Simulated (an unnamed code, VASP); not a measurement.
# Zr15Nb14Ni21 in two plane-wave programs, part 2 of 2

Aim: how closely do two programs agree when they are given the same cell, functional and k mesh? Of the first pair: The structure shown is frame 72 of the unnamed code's trajectory.

VASP 6.6.1 and the unnamed code.

So far. Step 4 (Comparison): The forces differ by 33 meV/Å r.m.s., which is 3.1 % of the r.m.s. force of 1.068 eV/Å (both taken over all components). At the cell compared the moments add up to 4.85 μB in the unnamed code and 0.00 μB in VASP, so unlike magnetic states are compared. Step 5 (unnamed code: dynamics, PBE): This is the run of step 2 again, met here at its other cell.

## 6. VASP: single point, PBE, pair 2

Level of this step: PBE, zero-moment start; plane waves and PAW (Nb_sv, Ni, Zr_sv) (VASP).

The same cell, functional, mesh and smearing now go to VASP, with its own data sets.

Input file INCAR:

```
SYSTEM = Zr15Nb14Ni21
PREC = Accurate
ENCUT = 520
EDIFF = 1E-06
NELM = 200
ISMEAR = -1
SIGMA = 0.142
LREAL = Auto
ALGO = Normal
GGA = PE
NBANDS = 664
ISPIN = 2
MAGMOM = 0 0 0 -0 -0 0 -0 -0 0 0 -0 -0 0 -0 -0 -0 -0 -0 -0 -0 -0 0 -0 0 0 0 -0 0 -0 -0 -0 0 0 0 -0 0 0 -0 -0 -0 -0 -0 -0 -0 -0 -0 0 0 0 0 0 -0 0 0 -0 -0 -0 -0 0 0 -0 -0 -0 -0 0 -0 -0 -0 0 -0 -0 -0 0 -0 0 0 -0 -0 -0 -0 -0 0 0 -0 0 -0 0 -0 -0 -0 0 0 0 0 0 0 0 0 -0 0
LASPH = .TRUE.
LMAXMIX = 4
LORBIT = 11
LWAVE = .FALSE.
LCHARG = .FALSE.
ISIF = 2
GGA_COMPAT = .FALSE.
NCORE = 2
```

Input file POSCAR:

```
Zr15Nb14Ni21
1.0
   11.8434000000      0.0000000000      0.0000000000
    0.0000000000     11.8434000000      0.0000000000
    0.0000000000      0.0000000000     11.8434000000
Nb Ni Zr
28 42 30
Direct
    0.1225999291      0.5972946958      0.1451441309
    0.1006467737      0.7493625141      0.9674586690
    0.6352905416      0.2338855396      0.0718543661
    0.0589357786      0.8254386409      0.7737642907
    0.6375702923      0.1318878025      0.6759038790
    0.5782967729      0.2169984971      0.4751169428
    0.1924278501      0.7242852559      0.5547393485
    0.3385852036      0.7984193728      0.7198101896
    0.8199503521      0.0591046490      0.0831686847
    0.8223145381      0.8107469139      0.8872452167
    0.4464089704      0.5703598629      0.2283128156
    0.1631288312      0.8969552662      0.4155901177
    0.9152777074      0.6097066721      0.0210243680
    0.8050053194      0.0520120911      0.5574412753
    0.6226252596      0.4133948022      0.8831923265
    0.4467467112      0.0239796005      0.1040241822
    0.5577790162      0.2248509718      0.8438455173
    0.6607055406      0.8765219447      0.1145785839
    0.0074302987      0.6200077680      0.6092000608
    0.1339142476      0.4630427073      0.9593528885
    0.2232467028      0.4003073442      0.3204316328
    0.3427225290      0.5670668896      0.4432848675
    0.2289882973      0.1596669875      0.3213604201
    0.8351486904      0.4751169428      0.6749750916
    0.0014860597      0.2187716365      0.6686424506
    0.2636911698      0.9433946333      0.5799010419
    0.2805782123      0.9083540200      0.0466082375
    0.6066670044      0.7731732442      0.8207102690
    0.7652363342      0.5986456592      0.8989817113
    0.0796224057      0.0162959961      0.7319688603
[... 64 atom lines left out ...]
    0.4379654491      0.2503504061      0.2462975159
    0.6932130976      0.7654896398      0.5189388182
    0.0738808113      0.8429167300      0.1817890133
    0.1650708411      0.1485215394      0.8491649357
    0.6417076177      0.0153672087      0.9243122752
    0.0221726869      0.0861239171      0.4631271425
```

Input file KPOINTS:

```
Automatic mesh
0
Gamma
1 1 1
0 0 0
```

PAW data sets: Nb_sv, Ni and Zr_sv (PBE family, release 64).

Started as:

```console
> mpirun -np 8 vasp_gam
```

The log of the run:

```text
[... set-up lines as in an earlier step ...]
 entering main loop
       N       E                     dE             d eps       ncg     rms          rms(c)
DAV:   1     0.226601771110E+05    0.22660E+05   -0.57614E+05  2656   0.225E+03
DAV:   2     0.362775982030E+04   -0.19032E+05   -0.18500E+05  2680   0.769E+02
DAV:   3    -0.601969337292E+02   -0.36880E+04   -0.34997E+04  2888   0.352E+02
DAV:   4    -0.719172704670E+03   -0.65898E+03   -0.61198E+03  4384   0.112E+02
[...]
DAV:  35    -0.758814171486E+03    0.22953E-05   -0.24915E-05  3456   0.222E-02    0.158E-02
DAV:  36    -0.758814170225E+03    0.12608E-05   -0.12292E-05  3312   0.156E-02    0.881E-03
DAV:  37    -0.758814170471E+03   -0.24606E-06   -0.50965E-06  2600   0.113E-02
   1 F= -.75881417E+03 E0= -.75534472E+03  d E =-.693890E+01  mag=     0.0002
```

Parts of OUTCAR (step 6):

```text
  Total       77.5312952     85.7099264     61.4932435      5.0282015     -2.6175078      9.0278986
  in kB       74.7753457     82.6632569     59.3073871      4.8494676     -2.5244651      8.7069904
  external PRESSURE =      72.2486632 kB  Pullay stress =       0.0000000 kB

 POSITION                                       TOTAL-FORCE (eV/Angst)
 -----------------------------------------------------------------------------------
      1.45200      7.07400      1.71900         1.058610     -0.125467     -0.691203
[...]
5.18700      2.96500      2.91700         0.302621      0.264647     -0.515604
      8.21000      9.06600      6.14600         0.265335      0.412696      1.999388
      0.87500      9.98300      2.15300        -1.330043     -0.313041      0.867249
      1.95500      1.75900     10.05700         0.355631      2.491420      0.787992
      7.60000      0.18200     10.94700        -0.776393     -0.095412     -0.445375
      0.26260      1.02000      5.48500         0.635537      0.997138      0.612483
 -----------------------------------------------------------------------------------
    total drift:                                0.001867     -0.006599     -0.005564

  FREE ENERGIE OF THE ION-ELECTRON SYSTEM (eV)
  ---------------------------------------------------
  free  energy   TOTEN  =      -758.8141704715 eV

  energy  without entropy=     -751.8752680919  energy(sigma->0) =     -755.34471928

 magnetization (x)
# of ion       s       p       d       tot
------------------------------------------
    1       -0.000  -0.000  -0.000  -0.000
    2        0.000   0.000   0.000   0.000
    3       -0.000   0.000  -0.000  -0.000
    4        0.000   0.000   0.000   0.000
    5        0.000   0.000   0.000   0.000
    6       -0.000  -0.000  -0.000  -0.000
    7       -0.000  -0.000  -0.000  -0.000
    8       -0.000  -0.000  -0.000  -0.000
    9        0.000   0.000   0.000   0.000
   10        0.000   0.000   0.000   0.000
   11        0.000  -0.000   0.000   0.000
   12       -0.000  -0.000  -0.000  -0.000
   13        0.000   0.000   0.000   0.000
[...]
--------------------------------------------------
tot          0.000   0.000   0.000   0.000

[... 2 parts as in an earlier step ...]

[... 1 further part left out ...]
[key lines of the parts left out:]
E-fermi :   9.7912
```

The run ends at a pressure of 7.22 GPa, with forces up to 3.4 eV/Å.

## 7. Side by side

What differs besides the data sets and the points named for the pairs above, as far as they apply: the data sets hold 1480 valence electrons in the unnamed code (on its default PAW (the set named soft_2) files) and 1144 in VASP. Total energies have different zeros and are not compared.

Forces on 7 of the 100 atoms, those with the largest forces and the largest differences (eV/Å; atoms numbered as in POSCAR):

```csv
atom,"unnamed code x, y, z","VASP x, y, z"
Nb20,"1.094, 1.332, -2.066","1.155, 1.363, -2.098"
Ni30,"0.618, 1.184, -3.121","0.629, 1.169, -3.128"
Ni40,"-2.603, 0.501, -0.576","-2.624, 0.506, -0.598"
Ni53,"1.410, -1.901, 1.502","1.407, -1.909, 1.517"
Ni62,"-2.286, 1.947, -0.819","-2.444, 2.020, -0.858"
Zr77,"0.714, 3.005, 0.642","0.713, 3.033, 0.641"
Zr82,"2.442, -1.331, -0.435","2.602, -1.407, -0.394"
```

The forces differ by 22 meV/Å r.m.s., which is 2.1 % of the r.m.s. force of 1.022 eV/Å (both taken over all components). At the cell compared the moments add up to 4.85 μB in the unnamed code and 0.00 μB in VASP, so unlike magnetic states are compared.

## 8. The unnamed code: dynamics, PBE

One frame of this run of dynamics is then solved in both programs, so the motion causes no difference.

The structure compared here is frame 170 of the unnamed code's trajectory.

This is the run of step 2 again, met here at its other cell.

## 9. VASP: single point, PBE, pair 3

The same cell, functional, mesh and smearing now go to VASP, with its own data sets.

INCAR is that of step 6.

Input file POSCAR:

```
Zr15Nb14Ni21
1.0
   11.8434000000      0.0000000000      0.0000000000
    0.0000000000     11.8434000000      0.0000000000
    0.0000000000      0.0000000000     11.8434000000
Nb Ni Zr
28 42 30
Direct
    0.2045020855      0.5443538173      0.1498725028
    0.0974382356      0.7400746407      0.9927047976
    0.5904554435      0.2193626830      0.0402755965
    0.0363915767      0.8247631592      0.7655740750
    0.6413698769      0.1539253930      0.6771704071
    0.5935795464      0.1979161389      0.4501241198
    0.1843220697      0.7138152895      0.5600587669
    0.3316615161      0.7816167655      0.7477582451
    0.8237499367      0.0401067261      0.0651839843
    0.8497559822      0.8121823125      0.9010081564
    0.4510529071      0.5976324366      0.2133677829
    0.1435398619      0.8967019606      0.4114527923
    0.9355421585      0.5951838155      0.0478747657
    0.7414256041      0.0033774085      0.4859246500
    0.6379924684      0.4650691524      0.9189928568
    0.4956346995      0.9917253491      0.1118766570
    0.4908218924      0.3157032609      0.8413124609
    0.7008967020      0.8772818616      0.0725298478
    0.9858148842      0.5952682507      0.6067514396
    0.1425266393      0.4666734215      0.9393417431
    0.2377695594      0.3974365469      0.3174764004
    0.3802961987      0.5270445987      0.4328149011
    0.1957208234      0.1573872368      0.3591873955
    0.8191060000      0.4486887211      0.6563149096
    0.9818970904      0.2175051083      0.7206545418
    0.2580340105      0.9764932367      0.5540638668
    0.2810848236      0.8819257983      0.0690680041
    0.6145194792      0.7589881284      0.8709492207
    0.7832210345      0.6114798115      0.8942533394
    0.1133964909      0.0461860614      0.6961683300
[... 64 atom lines left out ...]
    0.4432848675      0.2603137613      0.2194471182
    0.7044429809      0.7507979128      0.5231605789
    0.0547140179      0.7615211848      0.2150564872
    0.1654085820      0.1792559569      0.8629278754
    0.6395967374      0.0326764274      0.8702737390
    0.0008105780      0.0905989834      0.4864312613
```

KPOINTS is that of step 6.

Started as:

```console
> mpirun -np 8 vasp_gam
```

The log of the run:

```text
[... set-up lines as in an earlier step ...]
 entering main loop
       N       E                     dE             d eps       ncg     rms          rms(c)
DAV:   1     0.226615839508E+05    0.22662E+05   -0.57559E+05  2656   0.225E+03
DAV:   2     0.360913163452E+04   -0.19052E+05   -0.18529E+05  2672   0.769E+02
DAV:   3    -0.734774699597E+02   -0.36826E+04   -0.34931E+04  2912   0.352E+02
DAV:   4    -0.731150801792E+03   -0.65767E+03   -0.61123E+03  4424   0.111E+02
[...]
DAV:  36    -0.761872794585E+03    0.49277E-06   -0.30063E-05  3448   0.228E-02    0.253E-02
DAV:  37    -0.761872792585E+03    0.19997E-05   -0.14467E-05  3256   0.165E-02    0.148E-02
DAV:  38    -0.761872792229E+03    0.35609E-06   -0.54402E-06  2688   0.111E-02
   1 F= -.76187279E+03 E0= -.75835658E+03  d E =-.703242E+01  mag=     0.0004
```

Hardware: 8 MPI ranks of Intel Xeon 6975P-C (Granite Rapids), shared host.

Parts of OUTCAR (step 9):

```text
  Total       62.5436008     50.3838468     69.2734952      5.8819955      9.2957083      2.1430539
  in kB       60.3204081     48.5928882     66.8110798      5.6729124      8.9652804      2.0668763
  external PRESSURE =      58.5747921 kB  Pullay stress =       0.0000000 kB

 POSITION                                       TOTAL-FORCE (eV/Angst)
 -----------------------------------------------------------------------------------
[...]
5.25000      3.08300      2.59900         0.238228     -0.547444      0.203161
      8.34300      8.89200      6.19600         0.095479      1.306883      0.119619
      0.64800      9.01900      2.54700         0.345919      2.844952      0.142836
      1.95900      2.12300     10.22000        -0.217266      0.941174      0.894682
      7.57500      0.38700     10.30700        -0.683769     -0.685925      1.034237
      0.00960      1.07300      5.76100         0.254900      1.795257     -0.194627
 -----------------------------------------------------------------------------------
    total drift:                                0.000986      0.005940     -0.002697

  FREE ENERGIE OF THE ION-ELECTRON SYSTEM (eV)
  ---------------------------------------------------
  free  energy   TOTEN  =      -761.8727922287 eV

  energy  without entropy=     -754.8403696108  energy(sigma->0) =     -758.35658092

 magnetization (x)
# of ion       s       p       d       tot
------------------------------------------
    1        0.000   0.000   0.000   0.000
    2        0.000   0.000   0.000   0.000
    3       -0.000   0.000  -0.000  -0.000
    4       -0.000   0.000  -0.000   0.000
    5       -0.000  -0.000  -0.000  -0.000
    6        0.000   0.000   0.000   0.000
    7        0.000   0.000   0.000   0.000
    8       -0.000   0.000   0.000   0.000
    9        0.000   0.000   0.000   0.000
   10        0.000   0.000   0.000   0.000
   11        0.000   0.000   0.000   0.000
   12       -0.000   0.000   0.000   0.000
   13        0.000   0.000   0.000   0.000
[...]
--------------------------------------------------
tot          0.000   0.000   0.000   0.000

[... 2 parts as in an earlier step ...]

[... 1 further part left out ...]
[key lines of the parts left out:]
E-fermi :   9.7676
```

The run ends at a pressure of 5.86 GPa, with forces up to 3.4 eV/Å.

## 10. Side by side

What differs besides the data sets and the points named for the pairs above, as far as they apply: the data sets hold 1480 valence electrons in the unnamed code (on its default PAW (the set named soft_2) files) and 1144 in VASP. Total energies have different zeros and are not compared.

Forces on 8 of the 100 atoms, those with the largest forces and the largest differences (eV/Å; atoms numbered as in POSCAR):

```csv
atom,"unnamed code x, y, z","VASP x, y, z"
Nb3,"2.806, 1.080, 0.292","2.817, 1.088, 0.288"
Nb17,"2.564, -1.313, -0.310","2.669, -1.335, -0.293"
Nb26,"-0.498, 0.388, 3.236","-0.489, 0.387, 3.242"
Ni55,"-0.560, -3.307, -0.034","-0.565, -3.335, -0.046"
Ni60,"-2.941, 0.282, -0.860","-3.050, 0.295, -0.863"
Ni70,"0.482, 0.318, 1.548","0.496, 0.326, 1.641"
Zr80,"0.493, 2.914, 1.143","0.508, 2.976, 1.154"
Zr82,"0.996, -2.132, 1.886","0.992, -2.138, 1.879"
```

The forces differ by 19 meV/Å r.m.s., which is 1.9 % of the r.m.s. force of 1.024 eV/Å (both taken over all components). At the cell compared the moments add up to 4.85 μB in the unnamed code and 0.00 μB in VASP, so unlike magnetic states are compared.

## 11. Outcome

```json
{
 "r.m.s. force difference (single point, PBE, pair 1)": "3.1 % of the r.m.s. force",
 "r.m.s. force difference (single point, PBE, pair 2)": "2.1 % of the r.m.s. force",
 "r.m.s. force difference (single point, PBE, pair 3)": "1.9 % of the r.m.s. force"
}
```

The r.m.s. force difference is 3.1 % of the r.m.s. force (single point, PBE, pair 1), at about the 3 % picked in this series as the mark of a large difference. The data sets hold unlike numbers of valence electrons (1480 in the unnamed code and 1144 in VASP), so part of the differences may come from the potentials. The single point, PBE, pair 1 pair compares unlike magnetic states, so its differences don't measure the programs. What causes the difference of the single point, PBE, pair 1 pair stays open here. The single point, PBE, pair 2 pair compares unlike magnetic states, so its differences don't measure the programs. The single point, PBE, pair 3 pair compares unlike magnetic states, so its differences don't measure the programs. How closely two codes agree says nothing of how well the functional describes the real material.

[Lines on the potential files, build, host, timing and source positions are cut from VASP's logs without a mark.]

[Logs are printed without paths, hosts, clocks, repeated set-up lines and the standing remarks that a program may print on its own settings, such as how far it seeks lower states.]

[Hosts, paths, dates, database ids (printed as entryN), source tags and the programs' standing remarks are cut or masked in the printed files.]

[VASP runs that did not converge can be left out without a line of their own.]
